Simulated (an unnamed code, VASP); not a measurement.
## Cross-check of GaN between VASP and the unnamed code

Wanted: the spread between two codes on one cell, functional and k mesh. The cell is generated by rule, not measured, and may not be a known phase. Of the first pair: The cell is taken from a series of runs on this material, whose earlier steps may have relaxed, scaled, displaced or heated it; both programs get it as it stands.

Main program and level: unnamed code; plane waves, with VASP 6.6.1 beside it; PBEsol.

### 1. The starting structure

The structure is hexagonal, space group P6_3/mmc (No. 194). The conventional cell has a = 2.969 Å, b = 2.969 Å, c = 5.041 Å, α = 90.00°, β = 90.00°, γ = 120.00°. Ga has 6 N at 2.13 Å nearest. Nearest to N lie 6 Ga at 2.13 Å. Farther neighbours and most contacts between anions are not listed.

As a file:

```xyz
4
Lattice="2.9690 0.0000 0.0000 -1.4845 2.5713 0.0000 0.0000 0.0000 5.0409" Properties=species:S:1:pos:R:3 pbc="T T T"
Ga    0.0000    0.0000    0.0000
Ga    0.0000    0.0000    2.5204
N     0.0000    1.7142    1.2602
N     1.4845    0.8571    3.7807
```

### 2. VASP: relaxation of cell and atoms, PBEsol, pair 1

The relaxed volume is the usual yardstick between codes: in a stiff, nearly cubic crystal its relative difference is about their pressure difference at one cell divided by the bulk modulus.

Lines of VASP's logs that name or quote its potential files are left out.

INCAR reads:

```
SYSTEM = GaN
PREC = Accurate
ENCUT = 600
EDIFF = 1E-07
NELM = 120
ISMEAR = 0
SIGMA = 0.01
LREAL = .FALSE.
ALGO = Normal
GGA = PS
NBANDS = 24
LORBIT = 11
LWAVE = .FALSE.
LCHARG = .FALSE.
ISIF = 3
IBRION = 2
NSW = 80
EDIFFG = -0.005
LASPH = .TRUE.
GGA_COMPAT = .FALSE.
NELMIN = 4
EFERMI = MIDGAP
KPAR = 2
```

POSCAR reads:

```
GaN
1.0
    2.9690290000      0.0000000000      0.0000000000
   -1.4845150000      2.5712550000      0.0000000000
    0.0000000000      0.0000000000      5.0408920000
Ga N
2 2
Direct
    0.0000000000      0.0000000000      0.0000000000
    0.0000000000      0.0000000000      0.5000000000
    0.3333333333      0.6666666667      0.2500000000
    0.6666666667      0.3333333333      0.7500000000
```

KPOINTS reads:

```
Automatic mesh
0
Gamma
9 9 6
0 0 0
```

Potentials, in the order of the species: Ga_d and N (PBE family, release 64).

Launch:

```sh
> mpirun -np 2 vasp_std
```

Numbers of over 12 decimals in the logs are rounded to 6 here.

The log of the run:

```text
[banner, memory and clock lines left out]
running    2 mpi-ranks, on    1 nodes
 distrk:  each k-point on    1 cores,    2 groups
 distr:  one band on    1 cores,    1 groups

 POSCAR found type information on POSCAR GaN
 POSCAR found :  2 types and       4 ions
|                                                                             |
|               ----> ADVICE to this user running VASP <----                  |
|                                                                             |
|     You enforced a specific xc type in the INCAR file but a different       |
|     [... a line on the potential file left out ...]
|     I HOPE YOU KNOW WHAT YOU ARE DOING!                                     |
|                                                                             |

 LDA part: xc-table for (Slater+PW92), standard interpolation
 POSCAR, INCAR and KPOINTS ok, starting setup
 FFT: planning ... GRIDC
 FFT: planning ... GRID_SOFT
 FFT: planning ... GRID
 WAVECAR not read
 entering main loop
       N       E                     dE             d eps       ncg     rms          rms(c)
DAV:   1     0.259718698596E+03    0.25972E+03   -0.19815E+04  2720   0.316E+03
DAV:   2     0.325680580521E+01   -0.25646E+03   -0.24565E+03  2520   0.529E+02
DAV:   3    -0.262176753117E+02   -0.29474E+02   -0.29176E+02  2712   0.144E+02
DAV:   4    -0.270639155594E+02   -0.84624E+00   -0.84461E+00  2800   0.275E+01
DAV:   5    -0.270807696914E+02   -0.16854E-01   -0.16825E-01  2784   0.350E+00    0.940E+00
DAV:   6    -0.239981668802E+02    0.30826E+01   -0.96777E+00  4040   0.532E+01    0.293E+00
DAV:   7    -0.240203349127E+02   -0.22168E-01   -0.10394E+00  2352   0.832E+00    0.223E+00
DAV:   8    -0.239920135959E+02    0.28321E-01   -0.18755E-01  3632   0.509E+00    0.974E-01
DAV:   9    -0.239745922526E+02    0.17421E-01   -0.61820E-02  3584   0.411E+00    0.225E-01
DAV:  10    -0.239751164195E+02   -0.52417E-03   -0.41959E-03  2560   0.549E-01    0.486E-02
DAV:  11    -0.239750693075E+02    0.47112E-04   -0.44244E-04  3648   0.438E-01    0.304E-02
DAV:  12    -0.239750699144E+02   -0.60687E-06   -0.38854E-05  2680   0.626E-02    0.240E-02
DAV:  13    -0.239750690477E+02    0.86667E-06   -0.17321E-05  3272   0.286E-02    0.132E-02
DAV:  14    -0.239750686161E+02    0.43159E-06   -0.19652E-06  2816   0.134E-02    0.425E-03
DAV:  15    -0.239750686284E+02   -0.12276E-07   -0.16896E-07  2256   0.359E-03
   1 F= -.23975069E+02 E0= -.23975069E+02  d E =-.239751E+02
 curvature:   0.00 expect dE= 0.000E+00 dE for cont linesearch  0.000E+00
 trial: gam= 0.00000 g(F)=  0.246E-44 g(S)=  0.115E-03 ort = 0.000E+00 (trialstep = 0.100E+01)
 search vector abs. value=  0.115E-03
 bond charge predicted
       N       E                     dE             d eps       ncg     rms          rms(c)
DAV:   1    -0.239761685400E+02   -0.10999E-02   -0.16536E-02  2608   0.286E+00    0.203E-01
DAV:   2    -0.239753598312E+02    0.80871E-03   -0.18132E-03  3256   0.108E+00    0.101E-01
DAV:   3    -0.239750967195E+02    0.26311E-03   -0.51289E-04  3496   0.517E-01    0.200E-02
DAV:   4    -0.239750867929E+02    0.99267E-05   -0.46227E-05  2360   0.641E-02    0.139E-02
DAV:   5    -0.239750760397E+02    0.10753E-04   -0.12269E-05  3232   0.305E-02    0.509E-03
DAV:   6    -0.239750736276E+02    0.24122E-05   -0.23184E-06  3080   0.191E-02    0.850E-04
DAV:   7    -0.239750736002E+02    0.27365E-07   -0.46166E-08  1648   0.235E-03
   2 F= -.23975074E+02 E0= -.23975074E+02  d E =-.497181E-05
 trial-energy change:   -0.000005  1 .order   -0.000001   -0.000115    0.000114
 step:   0.5312(harm=  0.5022)  dis= 0.00000  next Energy=   -23.975100 (dE=-0.313E-04)
 bond charge predicted
       N       E                     dE             d eps       ncg     rms          rms(c)
DAV:   1    -0.239753399780E+02   -0.26635E-03   -0.36413E-03  2632   0.133E+00    0.956E-02
DAV:   2    -0.239751611875E+02    0.17879E-03   -0.39837E-04  3232   0.505E-01    0.474E-02
DAV:   3    -0.239751039991E+02    0.57188E-04   -0.11306E-04  3528   0.242E-01    0.940E-03
DAV:   4    -0.239751017034E+02    0.22957E-05   -0.99677E-06  2376   0.298E-02    0.659E-03
DAV:   5    -0.239750992662E+02    0.24372E-05   -0.28221E-06  3136   0.146E-02    0.234E-03
DAV:   6    -0.239750988395E+02    0.42671E-06   -0.49768E-07  2512   0.884E-03    0.387E-04
DAV:   7    -0.239750988492E+02   -0.97743E-08   -0.13857E-08  1328   0.127E-03
   3 F= -.23975099E+02 E0= -.23975099E+02  d E =-.302208E-04
 curvature:  -0.25 expect dE=-0.238E-06 dE for cont linesearch -0.182E-07
 trial: gam=-0.01684 g(F)=  0.105E-42 g(S)=  0.952E-06 ort = 0.290E-05 (trialstep = 0.906E+00)
 search vector abs. value=  0.888E-06
 reached required accuracy - stopping structural energy minimisation
```

Parts of OUTCAR (step 2):

```text
ion  position               nearest neighbor table
   1  0.000  0.000  0.000-   4 2.13   3 2.13   4 2.13   3 2.13   4 2.13   3 2.13   2 2.52   2 2.52

  LATTYP: Found a hexagonal cell.
 ALAT       =     2.9690290000
 C/A-ratio  =     1.6978251139

 Subroutine GETGRP returns: Found 24 space group operations
 (whereof 12 operations were pure point group operations)

The static configuration has the point symmetry D_3d.
 The point group associated with its full space group is D_6h.

 Found     48 irreducible k-points:

   k-points           NKPTS =     48   k-points in BZ     NKDIM =     48   number of bands    NBANDS=     24

   dimension x,y,z NGX =    24 NGY =   24 NGZ =   40
   dimension x,y,z NGXF=    48 NGYF=   48 NGZF=   80

   ENCUT  =  600.0 eV  44.10 Ry    6.64 a.u.   5.93  5.93 10.07*2*pi/ulx,y,z

   NELECT =      36.0000    total number of electrons

 k-points in reciprocal lattice and weights: Automatic mesh
   0.00000000  0.00000000  0.00000000       0.002
   0.11111111  0.00000000  0.00000000       0.012
   0.22222222  0.00000000  0.00000000       0.012
   0.33333333  0.00000000  0.00000000       0.012
   0.44444444  0.00000000  0.00000000       0.012
   0.11111111  0.11111111  0.00000000       0.012
   0.22222222  0.11111111  0.00000000       0.025
   0.33333333  0.11111111  0.00000000       0.025
   0.44444444  0.11111111  0.00000000       0.012
[...]
0.33333333  0.22222222  0.50000000       0.025
   0.33333333  0.33333333  0.50000000       0.004

 average (electrostatic) potential at core
       1 -61.8805       2 -61.8805       3 -60.0411       4 -60.0411

 E-fermi :   8.2144

 k-point     1 :       0.0000    0.0000    0.0000
  band No.  band energies     occupation
    ...
     14       6.6730      2.00000
     15       7.0559      2.00000
     16       7.0559      2.00000
     17       7.5081      2.00000
     18       7.5081      2.00000
     19       9.2295      0.00000
     20      12.1318      0.00000
     21      16.7856      0.00000
     22      17.9310      0.00000
     23      17.9310      0.00000
    ...

 k-point     2 :       0.1111    0.0000    0.0000
  band No.  band energies     occupation
    ...
     14       5.5436      2.00000
     15       6.6052      2.00000
     16       6.6113      2.00000
     17       6.7278      2.00000
     18       7.6132      2.00000
     19      10.3790      0.00000
     20      13.0450      0.00000
     21      16.0043      0.00000
     22      16.7446      0.00000
     23      18.4422      0.00000
    ...

 k-point     3 :       0.2222    0.0000    0.0000
  band No.  band energies     occupation
    ...
     14       3.2842      2.00000
     15       4.8365      2.00000
     16       5.8493      2.00000
     17       6.7413      2.00000
     18       7.5883      2.00000
     19      11.7897      0.00000
     20      13.8277      0.00000
     21      13.9399      0.00000
     22      16.1397      0.00000
     23      18.1623      0.00000
    ...

  Total        0.0048981      0.0048981     -0.0055670     -0.0000000     -0.0000000     -0.0000000
  in kB        0.2037055      0.2037055     -0.2315228     -0.0000000     -0.0000000     -0.0000000
  external PRESSURE =       0.0586294 kB  Pullay stress =       0.0000000 kB

  energy-cutoff  :      600.00
  volume of cell :       38.52
      direct lattice vectors                 reciprocal lattice vectors
     2.970104562 -0.000000000 -0.000000000     0.336688483  0.194387217  0.000000000
    -1.485052781  2.572186464  0.000000000     0.000000000  0.388774303  0.000000000
    -0.000000000 -0.000000000  5.042712104     0.000000000 -0.000000000  0.198305987

 POSITION                                       TOTAL-FORCE (eV/Angst)
 -----------------------------------------------------------------------------------
     -0.00000      0.00000      0.00000         0.000000     -0.000000     -0.000000
     -0.00000     -0.00000      2.52136         0.000000     -0.000000     -0.000000
     -0.00000      1.71479      1.26068        -0.000000     -0.000000     -0.000000
      1.48505      0.85740      3.78203         0.000000      0.000000      0.000000
 -----------------------------------------------------------------------------------
    total drift:                               -0.000000      0.000000      0.000000

  FREE ENERGIE OF THE ION-ELECTRON SYSTEM (eV)
  ---------------------------------------------------
  free  energy   TOTEN  =       -23.9750988492 eV

  energy  without entropy=      -23.9750988492  energy(sigma->0) =      -23.97509885

 reached required accuracy - stopping structural energy minimisation

 total charge
# of ion       s       p       d       tot
------------------------------------------
    1        0.722   0.767  10.203  11.692
    2        0.722   0.767  10.203  11.692
    3        1.239   2.439   0.000   3.678
    4        1.239   2.439   0.000   3.678
--------------------------------------------------
tot          3.922   6.412  20.406  30.740

[... 3 further parts left out ...]
```

### 3. The unnamed code: relaxation of cell and atoms, PBEsol, pair 1

The unnamed code runs on its PAW soft_1 files.

The same cell, functional and mesh now go to the unnamed code, which takes its cutoff from its data sets.

input.yaml reads:

```yaml
crystal:
  lattice:
    - [2.9690292424, 0.0, 0.0]
    - [-1.4845146212, 2.5712547485, 0.0]
    - [0.0, 0.0, 5.0408918401]
  atoms:
    - { symbol: Ga, position: [0.0, 0.0, 0.0] }
    - { symbol: Ga, position: [0.0, 0.0, 0.5] }
    - { symbol: "N", position: [0.3333333333, 0.6666666667, 0.25] }
    - { symbol: "N", position: [0.6666666667, 0.3333333333, 0.75] }
kpoints:
  mp_grid: { grid: [9, 9, 6] }
hamiltonian:
  xc: pbesol
  pseudopotentials: { kind: paw, paw: { folder: soft_1 }, xc_functional: pbe }
scf:
  occupations: { method: fixed }
output:
  forces: true
  stress: true
  eigenvalues: true
relax:
  adjacent_minimum: "off"
  f_tol: 0.001
  max_steps: 60
  cell: { stress_tol: 0.01 }
```

Launch:

```sh
> dft run input.yaml --threads 4 --pin off --max-ram 10240MiB --backend cpu --events-out ev --progress --plain --runs-dir out
```

The log of the run:

```text
Engine: dft, x86_64-unknown-linux-gnu
Pseudopotentials: kind: paw
Pseudopotential: Ga, paw, valence charge 13, recommended cutoff 420 eV (normal), soft_1/Ga.paw
Pseudopotential: N, paw, valence charge 5, recommended cutoff 420 eV (normal), soft_1/N.paw
Functional definition: PBEsol
  exchange = pbesol_x
  correlation = pbesol_c
Crystal: 4 atoms, lattice volume = 38.483 Å³
Basis set: ecut = 420 eV, 737 PW (Γ), exchange–correlation on 40×40×72 points (8 copies of the dense FFT grid, shifted against one another)
Bands: 22, of which v1, the nominal top of the filled ones, is band 18 counted from 1 (17 counted from 0)
Symmetry: 24 space group operations
Space group: P63/mmc (ITA 194), of the structure as read, at distance tolerance 3.4e-5 Å
k-points: 48 of 486
Non-local potential: Ga, projectors of the file, l = 0: 2, l = 1: 2, l = 2: 3, l = 3: 1
Non-local potential: N, projectors of the file, l = 0: 2, l = 1: 2, l = 2: 1
PAW form: soft (Blöchl's): semilocal exchange-correlation on the pseudo side does not see the compensation charge
PAW frozen core: Ga, regenerated for the run's functional, and the local potential with it (the file was generated under x = pbe(κ = 0.804, μ = 0.219515), c = pbe(β = 0.066725))
PAW frozen core: N, regenerated for the run's functional, and the local potential with it (the file was generated under x = pbe(κ = 0.804, μ = 0.219515), c = pbe(β = 0.066725))
PAW one-centre angular grid: Ga, 590 points (default); XC on 64 Gauss nodes
PAW one-centre angular grid: N, 110 points (default); XC on 64 Gauss nodes
Initial density: superposition of atomic densities (chi_scale 0.1, normalization cell, long waves kept (reshape's long-wave potential 0.00 eV rms))
Initial wavefunctions: pseudopotential atomic-orbital guess
Functional: x = pbesol(κ = 0.804, μ = 0.123457), c = pbesol(β = 0.046)
SCF iter   1: F=—  HF=-8244.195867 eV  |F-HF|=—  |Δ(HF+E_count)|=         —  Δρ=1.07e-1  dr2=2.83e0  ethr=3.10e-3  ⟨swp⟩=4.0  Hψ=3731  notcnv=0  defer=21
preconditioner: auto → none  [insulator: Δε(μ)=2.160 eV  Ē_g=16.953 eV  n_scr=10 (ndim 8)  ℏωp=35.9 eV  f_vac=0.000  ε∞_Penn≈5.5]
SCF iter   2: F=—  HF=-8243.571506 eV  |F-HF|=—  |Δ(HF+E_count)|=   6.24e-1  Δρ=5.52e-2  dr2=5.86e-1  ethr=3.10e-3  ⟨swp⟩=2.0  Hψ=1964  notcnv=0  defer=48
SCF iter   3: F=—  HF=-8243.452172 eV  |F-HF|=—  |Δ(HF+E_count)|=   1.19e-1  Δρ=2.01e-2  dr2=7.39e-2  ethr=1.63e-3  ⟨swp⟩=2.0  Hψ=1583  notcnv=0  defer=85
SCF iter   4: F=—  HF=-8243.442410 eV  |F-HF|=—  |Δ(HF+E_count)|=   9.76e-3  Δρ=1.31e-2  dr2=2.50e-2  ethr=2.05e-4  ⟨swp⟩=2.0  Hψ=2098  notcnv=0  defer=94
SCF iter   5: F=—  HF=-8243.435212 eV  |F-HF|=—  |Δ(HF+E_count)|=   7.20e-3  Δρ=2.86e-3  dr2=1.22e-3  ethr=6.94e-5  ⟨swp⟩=2.0  Hψ=1938  notcnv=0  defer=93
SCF iter   6: F=—  HF=-8243.434897 eV  |F-HF|=—  |Δ(HF+E_count)|=   3.15e-4  Δρ=2.68e-4  dr2=1.04e-5  ethr=3.40e-6  ⟨swp⟩=2.0  Hψ=2002  notcnv=0  defer=91
SCF iter   7: F=—  HF=-8243.434911 eV  |F-HF|=—  |Δ(HF+E_count)|=   1.44e-5  Δρ=1.98e-5  dr2=5.48e-8  ethr=2.78e-10  ⟨swp⟩=4.3  Hψ=5862  notcnv=0
SCF iter   8: F=-8243.434911 eV  HF=-8243.434911 eV  |F-HF|=5.46e-12  |Δ(HF+E_count)|=   6.14e-9  Δρ=7.40e-7  dr2=9.05e-11  ethr=1.52e-10  ⟨swp⟩=2.0  Hψ=3710  notcnv=0
SCF 1 converged in 8 iterations: F = -8243.434911 eV  dr2 = 9.05e-11
  greatest PAW one-centre occupation: 0.997 electrons in one spin orbital (limit 2), on the Ga atom at site 0 (counted from 0), in its partial waves of l = 2
relax step   1: F+E_penalty+E_count = -8243.43491139 eV  Δ(F+E_penalty+E_count) = +0.000e0 eV  max|allowed force component| = 3.331e-16 eV/Å  Δτ_max = 0.0000 Å  P = +0.009 GPa  Ω = 38.483 Å³  (8 SCF iters, dr2 threshold 1.00e-7 eV, accepted)
[...]
relax step   2: F+E_penalty+E_count = -8243.43491007 eV  Δ(F+E_penalty+E_count) = +1.325e-6 eV  max|allowed force component| = 1.665e-16 eV/Å  Δτ_max = 0.0000 Å  P = +0.004 GPa  Ω = 38.484 Å³  energy of the carried Pulay correction = -1.379e-6 eV  (3 SCF iters, dr2 threshold 8.63e-10 eV, accepted)
[...]
relax step   3: F+E_penalty+E_count = -8243.43491007 eV  Δ(F+E_penalty+E_count) = -7.822e-11 eV  max|allowed force component| = 1.480e-16 eV/Å  Δτ_max = 0.0000 Å  P = +0.004 GPa  Ω = 38.484 Å³  stress off target by 5.44e-3 GPa  SCF on the basis re-selected at this cell (its energy is not comparable with the rows above)  (4 SCF iters)
basis re-selected at this cell: Δ(F+E_penalty+E_count) = -7.822e-11 eV, ΔP = +0.000 GPa vs the last step (what re-selecting the basis moved, of the pressure what is left beyond the Pulay correction that the steps carried, after the strain that the cell walked since its last selection, with what the two solves' SCF thresholds leave and, on support functions, any second-order correction that the steps lacked; it is no  [...]
SCF converged after 4 iterations
Free energy (F): -8243.434910 eV
Harris-Foulkes:  -8243.434910 eV  (|F-HF|=0.00e0)
Internal energy: -8243.434910 eV  (E = F + TS)
E sigma→0 (E₀):  -8243.434910 eV
Fermi energy:    12.791685 eV
--- Per-component energies (eV) ---
  E_band       = 75.464455
  E_kinetic    = 481.638800
  E_local      = -2348.901447  (includes V_loc(G=0)·N_el)
  E_nonlocal   = -104.226317
  E_hartree    = 1594.575565
  E_xc         = -242.577842
  E_vxc        = -261.555394  (∫ρ·V_xc dr)
  E_paw        = -4165.275744  (= ΣΔE_a)
  E_vpaw       = -880.643353  (= ΣTr[D̂ρ^β])
  E_aug_tail   = 0.001019  (compensation charges beyond the density's cutoff)
  E_ewald      = -3460.451100
  E_core_change = 1.782156  (= ΣΔE_core)
  E_smearing   = -0.000000  (= −TS)
  E_closure    = 0.000000  (closes the sum)
  Σ components = -8243.434910   (vs F -8243.434910, Δ=0.00e0)
--- Forces (eV/Å), atoms counted from 1 ---
  atom   1  Ga     0.00000000    -0.00000000     0.00000000
  atom   2  Ga     0.00000000    -0.00000000     0.00000000
  atom   3  N      0.00000000    -0.00000000     0.00000000
  atom   4  N     -0.00000000     0.00000000     0.00000000
  max |Σ_I F_I| component: 7.40e-17 eV/Å
--- Stress (GPa, compression-positive) ---
        0.005438       0.000000      -0.000000
        0.000000       0.005438       0.000000
       -0.000000       0.000000       0.000909
  P = ⅓ Tr σ = 0.0039 GPa (0.039 kbar)
--- Band table (eV; the first three rows and the last of 48) ---
  k-point 0: bands = [... 14 lower, 12.2349, 12.2349, 12.6866, 12.6866, 14.4108, 17.3079, 21.9815, 23.1236]
  k-point 1: bands = [... 14 lower, 12.2731, 12.2731, 12.6639, 12.6639, 15.1540, 17.3620, 21.8537, 23.1573]
  k-point 2: bands = [... 14 lower, 12.3712, 12.3712, 12.5967, 12.5967, 16.2800, 17.4005, 21.6831, 22.8656]
  k-point 47: bands = [... 14 lower, 7.0547, 7.0547, 12.0223, 12.0223, 18.0846, 18.0846, 18.3624, 18.3624]
--- Relaxed structure (2 steps of the walk, 2 accepted, 1 SCFs on fresh bases) ---
  F+E_penalty+E_count = -8243.43491007 eV   max|allowed force component| = 1.480e-16 eV/Å   (the final SCF, on the basis selected at the relaxed cell)
  cell:  # Å, volume = 38.4835 Å³
    - [2.969013, 0.0, 0.0]
    - [-1.484507, 2.571241, 0.0]
    - [0.0, 0.0, 5.041037]
  atoms:
    - { symbol: Ga, position: [0, 0, 0.0] }
    - { symbol: Ga, position: [0, 0, 0.500000] }
    - { symbol: N, position: [0.333333, 0.666667, 0.250000] }
    - { symbol: N, position: [0.666667, 0.333333, 0.750000] }
```

Elapsed: 1.7 s, on 4 threads of AMD EPYC 7R13 (Zen 3), shared host; peak memory 0.41 GiB.

### 4. Comparison

Known differences besides the potentials themselves: fixed occupations in the unnamed code, narrow Gaussian smearing in VASP; the cutoff is 420 eV in the unnamed code and 600 eV in VASP; the unnamed code makes its cores anew for this functional, VASP keeps those of its PBE data sets; the unnamed code adds a Pulay correction to the stress that steers its cell, VASP none. Total energies have different zeros and are not compared.

Both answers:

```tsv
quantity	unnamed code	VASP	difference
volume (Å³)	38.48	38.52	-0.11 %
edge a after relaxation, in the typed setting (Å)	2.969	2.970	-0.04 %
edge c after relaxation, in the typed setting (Å)	5.041	5.043	-0.03 %
```

(Part 1 of 2 ends here.)

[Lines on the potential files, build, host, timing and source positions are cut from VASP's logs without a mark.]

[Logs are printed without paths, hosts, clocks, repeated set-up lines and the standing remarks that a program may print on its own settings, such as how far it seeks lower states.]

[Hosts, paths, dates, database ids (printed as entryN), source tags and the programs' standing remarks are cut or masked in the printed files.]

[VASP runs that did not converge can be left out without a line of their own.]
